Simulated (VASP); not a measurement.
Method: HSE06 screened hybrid, VASP's PBE PAW potentials (set 64) (plane waves; VASP).

VASP input:

File KPOINTS:
```
Automatic mesh
0
Gamma
1 1 1
0 0 0
```

POSCAR:
```
BC64
1
    7.1465551590     0.0000000000     0.0000000000
    0.0000000000     7.1465551590     0.0000000000
    0.0000000000     0.0000000000     7.1465551590
C B
64 1
Direct
  0.5021053042   0.9997171733   0.0011221164
  0.6264991821   0.1254280278   0.1242072307
  0.7504636446   0.2509770236   0.9982502478
  0.8709865632   0.3762217351   0.1186700489
  0.7516902641   0.0016337502   0.2495894878
  0.8771378807   0.1279190110   0.3737417819
  0.0017951233   0.0008053728   0.9994721877
  0.1261076029   0.1276091603   0.1249406932
  0.2511087818   0.2506193406   0.9987979761
  0.3741518226   0.3782025427   0.1198866421
  0.5018444403   0.5006123566   0.9969570467
  0.6246958587   0.6261056474   0.1230122295
  0.7507202940   0.7506253622   0.9983695424
  0.8751863287   0.8778096755   0.1235979982
  0.2512189074   0.9996101078   0.2517427699
  0.3854930960   0.1108637531   0.3808552779
  0.4985288424   0.2519737256   0.2518157046
  0.6255907307   0.3754062113   0.3736044328
  0.7487651529   0.5015844702   0.2473551933
  0.8711506106   0.6300120082   0.3726560584
  0.5088178478   0.9921415578   0.5013517819
  0.6306428576   0.1230482584   0.6261565022
  0.7522671185   0.2502086547   0.4987445996
  0.8772594835   0.3751124244   0.6210557271
  0.7537481974   0.9989504566   0.7499126533
  0.8768146000   0.1257976947   0.8743795498
  0.9988808507   0.5024418234   0.9947642981
  0.1225880876   0.6350798815   0.1139011102
  0.2506741374   0.7528565213   0.9960559492
  0.3761766034   0.8758513914   0.1244823704
  0.9931346392   0.2548811797   0.2410475405
  0.0940330654   0.4055042452   0.3425550785
  0.2441787757   0.5156148278   0.2332079585
  0.3739405075   0.6285583284   0.3710429316
  0.5015750886   0.7518801911   0.2486299522
  0.6290785852   0.8734007623   0.3743685681
  0.0022815589   0.0002307886   0.4995439879
  0.1259281864   0.1138320262   0.6355515230
  0.2800651588   0.2071532532   0.5437810352
  0.3860278942   0.3678328833   0.6389104415
  0.4984480151   0.4968497840   0.4973658833
  0.6263665509   0.6246025969   0.6234341262
  0.7503650174   0.7506775050   0.4979988610
  0.8769205271   0.8745440750   0.6231288894
  0.2509339606   0.9926822014   0.7563018559
  0.3780591396   0.1232285733   0.8778729408
  0.5094165872   0.2477911190   0.7575421606
  0.6295110918   0.3747310882   0.8757766194
  0.7518547374   0.4994366111   0.7472183828
  0.8752536882   0.6253426996   0.8710447748
  0.9988592983   0.7541106249   0.2465125030
  0.1253548504   0.8757660582   0.3739381080
  0.9937002518   0.5071342897   0.4936940403
  0.1264134671   0.6235033509   0.6211079501
  0.2510124132   0.7500054392   0.4982938334
  0.3778155442   0.8712992473   0.6257190362
  0.0021506801   0.2494281855   0.7489625571
  0.1254399319   0.3751064698   0.8732464620
  0.2515697620   0.4971085087   0.7494641483
  0.3762704863   0.6245978792   0.8730426238
  0.5020696236   0.7479753626   0.7491015587
  0.6264473568   0.8746537487   0.8742800712
  0.0019290108   0.7492810886   0.7479030363
  0.1268947589   0.8731642900   0.8756139227
  0.2647565742   0.3375785977   0.4074424294
```

INCAR:
```
# general
SYSTEM   = BC64
PREC     = Normal
ENCUT    = 400
LREAL    = Auto
LASPH    = T
ISYM     = 0

# electronic loop
EDIFF    = 1E-5
NELM     = 50
NELMIN   = 4
ALGO     = Normal

# smearing
ISMEAR   = 0
SIGMA    = 0.05

# functional
GGA      = PE
LHFCALC  = T
AEXX     = 0.25
HFSCREEN = 0.2
PRECFOCK = Fast

# spin
ISPIN    = 2
MAGMOM   = 65*0.0154
NUPDOWN  = 1

# ions
ISIF     = 0

# output
LWAVE    = F
LCHARG   = F
LORBIT   = 10
```

POTCAR, in this order: C B (PBE.64 set). Program: vasp_gam. Read from the step before: WAVECAR.

Output

**OUTCAR**
```
 ion  position               nearest neighbor table
   1  0.502  1.000  0.001-  46 1.53  30 1.54   2 1.54  62 1.55
   2  0.626  0.125  0.124-   1 1.54   5 1.54   3 1.55  17 1.58
   3  0.750  0.251  0.998-   4 1.51  48 1.52  26 1.55   2 1.55
   4  0.871  0.376  0.119-  31 1.51   3 1.51  19 1.55  27 1.56
   5  0.752  0.002  0.250-  14 1.54   2 1.54  36 1.55   6 1.55
   6  0.877  0.128  0.374-  23 1.54   5 1.55  31 1.55  37 1.56
   7  0.002  0.001  0.999-  14 1.54  26 1.55   8 1.55  64 1.55
   8  0.126  0.128  0.125-   9 1.54   7 1.55  31 1.56  15 1.57
   9  0.251  0.251  0.999-  10 1.53   8 1.54  46 1.55  58 1.55
  10  0.374  0.378  0.120-   9 1.53  11 1.54  33 1.58  17 1.58
  11  0.502  0.501  0.997-  10 1.54  60 1.54  12 1.54  48 1.55
  12  0.625  0.626  0.123-  19 1.54  11 1.54  35 1.55  13 1.55
  13  0.751  0.751  0.998-  62 1.54  12 1.55  14 1.56  50 1.56
  14  0.875  0.878  0.124-  51 1.53   5 1.54   7 1.54  13 1.56
  15  0.251  1.000  0.252-  52 1.53  16 1.55  30 1.55   8 1.57
  16  0.385  0.111  0.381-  21 1.50  39 1.55  15 1.55  17 1.59  65 1.85
  17  0.499  0.252  0.252-  18 1.54   2 1.58  10 1.58  16 1.59  65 2.10
  18  0.626  0.375  0.374-  17 1.54  41 1.54  19 1.55  23 1.56
  19  0.749  0.502  0.247-  12 1.54  18 1.55  20 1.55   4 1.55
  20  0.871  0.630  0.373-  53 1.51  43 1.51  19 1.55  51 1.56
  21  0.509  0.992  0.501-  16 1.50  36 1.51  56 1.55  22 1.56
  22  0.631  0.123  0.626-  25 1.53  23 1.55  47 1.56  21 1.56
  23  0.752  0.250  0.499-   6 1.54  24 1.54  22 1.55  18 1.56
  24  0.877  0.375  0.621-  23 1.54  49 1.55  53 1.55  57 1.56
  25  0.754  0.999  0.750-  22 1.53  44 1.54  26 1.54  62 1.55
  26  0.877  0.126  0.874-  57 1.54  25 1.54   7 1.55   3 1.55
  27  0.999  0.502  0.995-  50 1.53  58 1.55  28 1.55   4 1.56
  28  0.123  0.635  0.114-  33 1.49  29 1.50  51 1.55  27 1.55
  29  0.251  0.753  0.996-  28 1.50  64 1.50  60 1.56  30 1.56
  30  0.376  0.876  0.124-   1 1.54  35 1.54  15 1.55  29 1.56
  31  0.993  0.255  0.241-  32 1.48   4 1.51   6 1.55   8 1.56
  32  0.094  0.406  0.343-  65 1.39  31 1.48  53 1.49  33 1.54
  33  0.244  0.516  0.233-  28 1.49  32 1.54  34 1.58  10 1.58  65 1.79
  34  0.374  0.629  0.371-  55 1.53  35 1.54  33 1.58  41 1.58
  35  0.502  0.752  0.249-  34 1.54  30 1.54  12 1.55  36 1.55
  36  0.629  0.873  0.374-  21 1.51  43 1.52  35 1.55   5 1.55
  37  0.002  0.000  0.500-  52 1.54  38 1.54  44 1.55   6 1.56
  38  0.126  0.114  0.636-  39 1.45  45 1.51  57 1.54  37 1.54
  39  0.280  0.207  0.544-  65 1.35  38 1.45  40 1.53  16 1.55
...
```

**OSZICAR**
```
       N       E                     dE             d eps       ncg     rms          rms(c)
DAV:   1    -0.666616526707E+03   -0.66662E+03   -0.84461E+00   652   0.805E+00    0.404E+00
DAV:   2    -0.666644472885E+03   -0.27946E-01   -0.13840E-01   696   0.915E-01    0.244E+00
DAV:   3    -0.666627581736E+03    0.16891E-01   -0.14886E-02   736   0.325E-01    0.133E+00
DAV:   4    -0.666622779035E+03    0.48027E-02   -0.45868E-03   736   0.181E-01    0.701E-01
DAV:   5    -0.666621463333E+03    0.13157E-02   -0.10031E-03   698   0.856E-02    0.379E-01
DAV:   6    -0.666621079060E+03    0.38427E-03   -0.24425E-04   722   0.439E-02    0.205E-01
DAV:   7    -0.666620967025E+03    0.11204E-03   -0.66283E-05   698   0.236E-02    0.110E-01
DAV:   8    -0.666620934273E+03    0.32751E-04   -0.15308E-05   432   0.120E-02    0.615E-02
DAV:   9    -0.666620924836E+03    0.94371E-05   -0.57895E-06   402   0.812E-03
   1 F= -.66662092E+03 E0= -.66662092E+03  d E =-.265227E-13  mag=     1.0000
```

### OUTCAR
```
------------------------ aborting loop because EDIFF is reached ----------------------------------------
  volume of cell :      365.00
      direct lattice vectors                 reciprocal lattice vectors
     7.146555159  0.000000000  0.000000000     0.139927556  0.000000000  0.000000000
     0.000000000  7.146555159  0.000000000     0.000000000  0.139927556  0.000000000
     0.000000000  0.000000000  7.146555159     0.000000000  0.000000000  0.139927556
 POSITION                                       TOTAL-FORCE (eV/Angst)
 -----------------------------------------------------------------------------------
      3.58832      7.14453      0.00802        -0.042244      0.015836     -0.018083
      4.47731      0.89638      0.88765        -0.020195      0.042035      0.024553
      5.36323      1.79362      7.13405        -0.010570      0.016980     -0.023328
      6.22455      2.68869      0.84808        -0.016104     -0.059293     -0.013653
      5.37200      0.01168      1.78371        -0.004346     -0.025576     -0.008045
      6.26851      0.91418      2.67097        -0.006221     -0.037941     -0.007212
      0.01283      0.00576      7.14278         0.037294      0.034280      0.000063
      0.90123      0.91197      0.89290        -0.010627      0.018681      0.033265
      1.79456      1.79106      7.13796        -0.020084      0.003222     -0.005205
      2.67390      2.70285      0.85678        -0.011015      0.013981      0.012606
      3.58646      3.57765      7.12481        -0.002211     -0.013054      0.038477
      4.46442      4.47450      0.87911         0.066775      0.007347     -0.021395
      5.36506      5.36439      7.13490         0.056694      0.030900     -0.046787
      6.25457      6.27332      0.88330         0.011719     -0.033474     -0.031955
      1.79535      7.14377      1.79909         0.039485     -0.017885      0.016711
      2.75495      0.79229      2.72180         0.087149     -0.055518      0.079389
      3.56276      1.80074      1.79961         0.104193     -0.125583     -0.052996
      4.47082      2.68286      2.66998        -0.012502     -0.032439      0.043833
      5.35109      3.58460      1.76774        -0.025291     -0.017792      0.008558
      6.22573      4.50242      2.66321        -0.016206      0.021678      0.062931
      3.63629      7.09039      3.58294        -0.005094     -0.007264     -0.078604
      4.50692      0.87937      4.47486        -0.044490     -0.000416     -0.022537
      5.37612      1.78813      3.56431        -0.025754     -0.001098      0.005094
      6.26938      2.68076      4.43841        -0.004978      0.000538      0.012496
      5.38670      7.13905      5.35929        -0.011088      0.038549     -0.024597
      6.26620      0.89902      6.24880        -0.003674      0.000693      0.022387
      7.13856      3.59073      7.10914         0.017515     -0.026049      0.043753
      0.87608      4.53863      0.81400         0.098103     -0.007339      0.001678
      1.79146      5.38033      7.11837        -0.031248     -0.000744      0.009580
      2.68837      6.25932      0.88962        -0.018609     -0.002274     -0.028922
      7.09749      1.82152      1.72266        -0.011242      0.055490     -0.001422
      0.67201      2.89796      2.44809         0.111809      0.014480     -0.039847
      1.74504      3.68487      1.66663        -0.082172      0.037982     -0.031257
      2.67239      4.49203      2.65168        -0.005582      0.000479     -0.035732
      3.58453      5.37335      1.77685         0.007678     -0.033976      0.001763
      4.49574      6.24181      2.67545         0.026542     -0.023441      0.049400
      0.01631      0.00165      3.57002        -0.032512     -0.007788      0.045377
      0.89995      0.81351      4.54200         0.117357      0.011779     -0.024873
      2.00150      1.48043      3.88616         0.004873      0.199401     -0.264108
      2.75877      2.62874      4.56601         0.075803     -0.073689      0.005620
      3.56219      3.55076      3.55445         0.123956      0.063675      0.117274
      4.47636      4.46376      4.45541        -0.002467     -0.000537     -0.032525
      5.36252      5.36476      3.55898         0.008512      0.015928     -0.024771
      6.26696      6.24998      4.45322        -0.014206     -0.017399     -0.009801
      1.79331      7.09426      5.40495        -0.109118      0.066135     -0.054769
      2.70182      0.88066      6.27377        -0.031670     -0.024583     -0.041226
      3.64057      1.77085      5.41382        -0.029900      0.085850     -0.025912
      4.49884      2.67804      6.25879         0.007723     -0.054981      0.013872
      5.37317      3.56925      5.34004        -0.007458     -0.003281      0.037539
      6.25505      4.46905      6.22497         0.013858      0.046851      0.036068
      7.13840      5.38929      1.76172         0.022734     -0.033466      0.031100
      0.89586      6.25871      2.67237         0.027246     -0.003635      0.032768
      7.10153      3.62426      3.52821        -0.032052      0.008972     -0.014591
      0.90342      4.45590      4.43878        -0.021616     -0.006804     -0.011072
      1.79387      5.35996      3.56108        -0.007217      0.008631      0.010481
      2.70008      6.22679      4.47174        -0.023316      0.027690      0.014317
      0.01537      1.78255      5.35250        -0.021109     -0.040984      0.011798
      0.89646      2.68072      6.24070         0.026216     -0.044944     -0.010387
      1.79786      3.55261      5.35609         0.033846     -0.013321      0.012493
      2.68904      4.46372      6.23925        -0.017526      0.035088      0.011785
      3.58807      5.34545      5.35350        -0.036035      0.002949     -0.000261
      4.47694      6.25076      6.24809         0.004343     -0.005542      0.005070
      0.01379      5.35478      5.34493         0.034524     -0.013935     -0.027110
      0.90686      6.24012      6.25762         0.033843      0.001921      0.009618
      1.89210      2.41252      2.91181        -0.372046     -0.061977      0.171266
 -----------------------------------------------------------------------------------
    total drift:                               -0.061543     -0.013042      0.052023
  FREE ENERGIE OF THE ION-ELECTRON SYSTEM (eV)
  ---------------------------------------------------
  free  energy   TOTEN  =      -666.6209248361 eV

  energy  without entropy=     -666.6209248361  energy(sigma->0) =     -666.62092484

  exchange ACFDT corr.  =         0.00000000  see jH, gK, PRB 81, 115126

 total charge

# of ion       s       p       d       tot
------------------------------------------
    1        0.832   1.763   0.000   2.595
    2        0.836   1.740   0.000   2.576
    3        0.835   1.783   0.000   2.618
    4        0.838   1.775   0.000   2.612
    5        0.830   1.753   0.000   2.583
    6        0.829   1.742   0.000   2.571
    7        0.831   1.747   0.000   2.578
    8        0.829   1.736   0.000   2.565
    9        0.830   1.756   0.000   2.586
   10        0.834   1.728   0.000   2.562
   11        0.831   1.758   0.000   2.589
   12        0.834   1.755   0.000   2.590
   13        0.830   1.749   0.000   2.579
   14        0.832   1.762   0.000   2.594
   15        0.828   1.743   0.000   2.570
   16        0.832   1.753   0.000   2.586
   17        0.825   1.705   0.000   2.529
   18        0.833   1.752   0.000   2.585
   19        0.830   1.750   0.000   2.580
   20        0.837   1.773   0.000   2.610
   21        0.838   1.774   0.000   2.611
   22        0.834   1.747   0.000   2.581
   23        0.830   1.755   0.000   2.585
...
```
(Selected blocks of OUTCAR.)

This is a single-point run: the atoms were held fixed, and a force of 0.41 eV/Å remains on the boron atom, so the geometry is not relaxed at this level.  The supercell is sampled at Γ alone, which is coarse: total energies, pressure and levels can be off, energies of defects by several tenths of an eV.

The cell is a supercell with a defect, built from C (diamond): B_i. The cell's shape comes from a PBE relaxation.
